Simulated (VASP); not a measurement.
# Li in VASP: notebook, part 2 of 2

VASP 6.6.1. Earlier steps stand in the parts before.

## Step 4: Single point, PBE

File INCAR:

```
  ALGO = Normal
  DIPOL = 0.5 0.5 0.500
  EDIFF = 1E-6
  ENCUT = 520
  GGA = PE
  IDIPOL = 3
  ISIF = 2
  ISMEAR = -1
  LASPH = True
  LCHARG = True
  LDIPOL = True
  LELF = True
  LREAL = False
  LVACPOTAV = True
  LVHAR = True
  LWAVE = False
  NBANDS = 8
  NELM = 80
  PREC = Accurate
  SIGMA = 0.08
```

File KPOINTS:

```
k-points
0
Gamma
  9 9 1
```

File POSCAR:

```
Li
1.0
    4.8518899234      0.0000000000      0.0000000000
   -2.4259449617      4.2018599300      0.0000000000
    0.0000000000      0.0000000000     20.0000000000
Li
1
Direct
    0.0000000000      0.0000000000      0.5000000000
```

On the command line:

```sh
$ cat potpaw_PBE.64/Li_sv/POTCAR > POTCAR
$ mpirun -np 1 vasp_std > vasp.out
```

It took 58 s on 1 thread of Intel Xeon Platinum 8259CL at 2.50GHz (Skylake/Cascade Lake), shared host; peak memory 0.42 GiB.

The run converged. Its results:

* Free energy: -0.7276 eV
* Band gap on the k mesh: none (metal or under the smearing width)
* Work function of the upper face: 3.05 eV
* Work function of the lower face: 3.05 eV

Levels at points of the mesh, in eV from the Fermi level:
| k point | band 1 | band 2 | band 3 | band 4 | band 5 |
| --- | --- | --- | --- | --- | --- |
| (0.00, 0.00, 0.00) | -49.07 | -1.07 | 1.10 | 2.71 | 3.28 |

Caveat: the cutoff is under 1.25 times the usual one of these potentials, so pressure, stress and relaxed cells hold a basis-set (Pulay) error.

## Step 5: Single point, PBE

This run uses another cell than the first one, of 448.51 Å³/atom, 1.100 times its volume.

File INCAR:

```
PREC = Accurate
ENCUT = 520
EDIFF = 1E-6
ISMEAR = -1
SIGMA = 0.08
LREAL = False
LASPH = True
NELM = 80
ALGO = Normal
ISIF = 2
LWAVE = False
LCHARG = False
LDIPOL = True
IDIPOL = 3
DIPOL = 0.5 0.5 0.500
GGA = PE
NBANDS = 8
```

File KPOINTS:

```
regular mesh
0
Gamma
  9 9 1
```

Changes to POSCAR since step 4:

```diff
@@ -4,3 +4,3 @@
    -2.4259449617      4.2018599300      0.0000000000
-    0.0000000000      0.0000000000     20.0000000000
+    0.0000000000      0.0000000000     22.0000000000
 Li
```

Potentials or basis: VASP PAW PBE potentials, release 64 (Li_sv).

On the command line:

```sh
$ cat potpaw_PBE.64/Li_sv/POTCAR > POTCAR
$ mpirun -np 1 vasp_std > vasp.out
```

OUTCAR:

```text
PREC = Accurate
   ENCUT = 520
   EDIFF = 1E-6
   ISMEAR = -1
   LREAL = False
   LASPH = True
   NELM = 80
   ISIF = 2
   GGA = PE

 ion  position               nearest neighbor table
   1  0.000  0.000  0.500-

  LATTYP: Found a hexagonal cell.
 ALAT       =     4.8518899234
 C/A-ratio  =     4.5343155651

  Lattice vectors:

 A1 = (   4.8518899234,   0.0000000000,   0.0000000000)
 A2 = (  -2.4259449617,   4.2018599300,   0.0000000000)
 A3 = (   0.0000000000,   0.0000000000,  22.0000000000)

Analysis of symmetry for initial positions (statically):
=====================================================================
 Subroutine PRICEL returns:
 Original cell was already a primitive cell.

 Routine SETGRP: Setting up the symmetry group for a
 hexagonal supercell.

 Subroutine GETGRP returns: Found 24 space group operations
 (whereof 24 operations were pure point group operations)
 out of a pool of 24 trial point group operations.

The static configuration has the point symmetry D_6h.

Analysis of symmetry for dynamics (positions and initial velocities):
=====================================================================
 Subroutine PRICEL returns:
[... 157 lines left out ...]
      3      -1.6499      0.00000
      4      -0.0211      0.00000
      5       0.4498      0.00000
      6       0.6029      0.00000
      7       1.7143      0.00000
      8       1.9993      0.00000
[... 111 lines left out ...]
 k-point    12 :       0.3333    0.3333    0.0000
  band No.  band energies     occupation
      1     -51.8132      2.00000
      2      -1.3679      0.00000
      3      -1.3054      0.00000
      4      -1.3054      0.00000
      5       0.2182      0.00000
      6       1.7163      0.00000
      7       1.7163      0.00000
      8       2.7761      0.00000

------------------------ aborting loop because EDIFF is reached ----------------------------------------

 vacuum level on the upper side and lower side of the slab       (xc-potential included)        -0.006        -0.006

  FORCE on cell =-STRESS in cart. coord.  units (eV):
  Direction    XX          YY          ZZ          XY          YZ          ZX
  --------------------------------------------------------------------------------------
  -------------------------------------------------------------------------------------
  Total       -1.0536748     -1.0536748     -0.0152610     -0.0000000      0.0000000      0.0000000
  in kB       -3.7639339     -3.7639339     -0.0545154     -0.0000000      0.0000000      0.0000000
  external PRESSURE =      -2.5274610 kB  Pullay stress =       0.0000000 kB

 VOLUME and BASIS-vectors are now :
 -----------------------------------------------------------------------------
  energy-cutoff  :      520.00
  volume of cell :      448.51
      direct lattice vectors                 reciprocal lattice vectors
     4.851889923  0.000000000  0.000000000     0.206105253  0.118994923  0.000000000
    -2.425944962  4.201859930  0.000000000     0.000000000  0.237989847  0.000000000
     0.000000000  0.000000000 22.000000000     0.000000000  0.000000000  0.045454545

 POSITION                                       TOTAL-FORCE (eV/Angst)
 -----------------------------------------------------------------------------------
      0.00000      0.00000     11.00000         0.000000      0.000000      0.000000
 -----------------------------------------------------------------------------------
    total drift:                                0.000000      0.000000      0.000000

  FREE ENERGIE OF THE ION-ELECTRON SYSTEM (eV)
  ---------------------------------------------------
  free  energy   TOTEN  =        -0.7275534053 eV

  energy  without entropy=       -0.7062372602  energy(sigma->0) =       -0.71689533

 vacuum level on the upper side and lower side of the slab         0.295         0.295
```

It took 61 s on 1 thread of Intel Xeon Platinum 8259CL at 2.50GHz (Skylake/Cascade Lake), shared host; peak memory 0.51 GiB.

What came out:

```
Free energy            : -0.7276 eV
Band gap on the k mesh : none (metal or under the smearing width)
```

Caveat: the cutoff is under 1.25 times the usual one of these potentials, so pressure, stress and relaxed cells hold a basis-set (Pulay) error.

## Step 6: Overview

| cell | k mesh | dipole correction | gap on the mesh (eV) |
| --- | --- | --- | --- |
| bulk cell relaxed | 18 × 18 × 18 | no | none |
| P6/mmm, 407.74 Å³/atom | 9 × 9 × 1 | yes | none |
| P6/mmm, 448.51 Å³/atom | 9 × 9 × 1 | yes | none |

Alike in all rows: task single point; level PBE; potentials or basis VASP PAW PBE potentials, release 64 (Li_sv); no spin polarisation; cutoff (eV) 520; smearing fermi-dirac 0.08 eV.

Caveats: the cutoff is under 1.25 times the usual one of these potentials, so pressure, stress and relaxed cells hold a basis-set (Pulay) error.

Absolute energies hang on the potentials; compare differences alone.
